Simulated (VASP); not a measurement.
Output of a VASP run:

OSZICAR:
```
       N       E                     dE             d eps       ncg     rms          rms(c)
DAV:   1     0.804350374026E+02    0.80435E+02   -0.90086E+03  2696   0.864E+02
DAV:   2    -0.998979662273E+01   -0.90425E+02   -0.86434E+02  2464   0.226E+02
DAV:   3    -0.127843006675E+02   -0.27945E+01   -0.27843E+01  2768   0.468E+01
DAV:   4    -0.128224306364E+02   -0.38130E-01   -0.38128E-01  2576   0.544E+00
DAV:   5    -0.128236679284E+02   -0.12373E-02   -0.12373E-02  2712   0.997E-01    0.157E+01
DAV:   6    -0.133670370058E+02   -0.54337E+00   -0.89398E+00  2400   0.402E+01    0.148E+01
DAV:   7    -0.122746934157E+02    0.10923E+01   -0.60088E+00  2328   0.339E+01    0.723E+00
DAV:   8    -0.122806567673E+02   -0.59634E-02   -0.46790E-01  2408   0.670E+00    0.334E+00
DAV:   9    -0.122858919113E+02   -0.52351E-02   -0.10934E-01  2456   0.319E+00    0.164E+00
DAV:  10    -0.122774004497E+02    0.84915E-02   -0.61812E-02  2608   0.245E+00    0.122E+00
DAV:  11    -0.122836034184E+02   -0.62030E-02   -0.11879E-02  2296   0.996E-01    0.623E-01
DAV:  12    -0.122831659366E+02    0.43748E-03   -0.18858E-03  2456   0.512E-01    0.312E-01
DAV:  13    -0.122831947996E+02   -0.28863E-04   -0.53481E-04  2488   0.190E-01    0.182E-01
DAV:  14    -0.122832006909E+02   -0.58913E-05   -0.31181E-04  2584   0.191E-01    0.383E-02
DAV:  15    -0.122832028552E+02   -0.21644E-05   -0.92481E-05  2408   0.697E-02    0.229E-02
DAV:  16    -0.122832031714E+02   -0.31620E-06   -0.54673E-06  2168   0.199E-02
   1 F= -.12283203E+02 E0= -.12283612E+02  d E =0.122566E-02  mag=     4.0042
```

OUTCAR:
```
------------------------ aborting loop because EDIFF is reached ----------------------------------------
  FORCE on cell =-STRESS in cart. coord.  units (eV):
  Direction    XX          YY          ZZ          XY          YZ          ZX
  --------------------------------------------------------------------------------------
  Total       -0.2276165     -0.2276165     -0.2276165      0.0000000      0.0000000     -0.0000000
  in kB       -6.1187191     -6.1187191     -6.1187191      0.0000000      0.0000000     -0.0000000
  external PRESSURE =      -6.1187191 kB  Pullay stress =       0.0000000 kB
  volume of cell :       59.60
      direct lattice vectors                 reciprocal lattice vectors
     0.000000000  3.100330000  3.100330000    -0.161273155  0.161273155  0.161273155
     3.100330000  0.000000000  3.100330000     0.161273155 -0.161273155  0.161273155
     3.100330000  3.100330000  0.000000000     0.161273155  0.161273155 -0.161273155
 POSITION                                       TOTAL-FORCE (eV/Angst)
 -----------------------------------------------------------------------------------
      1.55017      1.55017      1.55017         0.000000      0.000000      0.000000
      0.00000      0.00000      0.00000        -0.000000     -0.000000     -0.000000
 -----------------------------------------------------------------------------------
    total drift:                                0.000000      0.000000      0.000000
  FREE ENERGIE OF THE ION-ELECTRON SYSTEM (eV)
  ---------------------------------------------------
  free  energy   TOTEN  =       -12.2832031714 eV

  energy  without entropy=      -12.2844288294  energy(sigma->0) =      -12.28361172

 total charge

# of ion       s       p       d       tot
------------------------------------------
    1        1.142   1.330   0.022   2.494
    2        0.316   6.187   4.922  11.426
--------------------------------------------------
tot          1.458   7.517   4.944  13.920

 magnetization (x)

# of ion       s       p       d       tot
------------------------------------------
    1        0.002  -0.187   0.012  -0.172
    2        0.062   0.038   3.804   3.903
--------------------------------------------------
tot          0.064  -0.149   3.816   3.731
```
(Selected blocks of OUTCAR.)

### POSCAR
```
MnSb
1
    0.0000000000     3.1003300000     3.1003300000
    3.1003300000     0.0000000000     3.1003300000
    3.1003300000     3.1003300000     0.0000000000
Sb Mn
1 1
Direct
  0.2500000000   0.2500000000   0.2500000000
  0.0000000000   0.0000000000   0.0000000000
```

Task: Reconstruct the remaining input files.

Result: One answer among several that fit: the input of the run itself, PBE GGA, plane waves, VASP's PBE PAW potentials (set 64).

INCAR:
```
# general
SYSTEM =MnSb
PREC   =Accurate
ENCUT  =400
LREAL  =F
LASPH  =T

# electronic loop
EDIFF  =1E-6
NELM   =100
ALGO   =Normal
LMAXMIX=4

# smearing
ISMEAR =1
SIGMA  =0.1

# functional
GGA    =PE

# spin
ISPIN  =2
MAGMOM =0.0 6.0

# ions
ISIF   =2

# output
LWAVE  =F
LCHARG =F
LORBIT =10
```

### KPOINTS
```
Regular mesh
0
gamma
  9 9 9
```

POTCAR, in this order: Sb Mn_pv (PBE.64 set). Program: vasp_std.

The moments were started parallel, and other spin orders were not tried in this run.

The structure was generated: MnSb was put into the zincblende type (F-43m), which need not be its known phase. The cell was not relaxed at this level. The run is one of a series of settings (MAGMOM = 0.0 6.0 against the base run), some of them coarse on purpose.
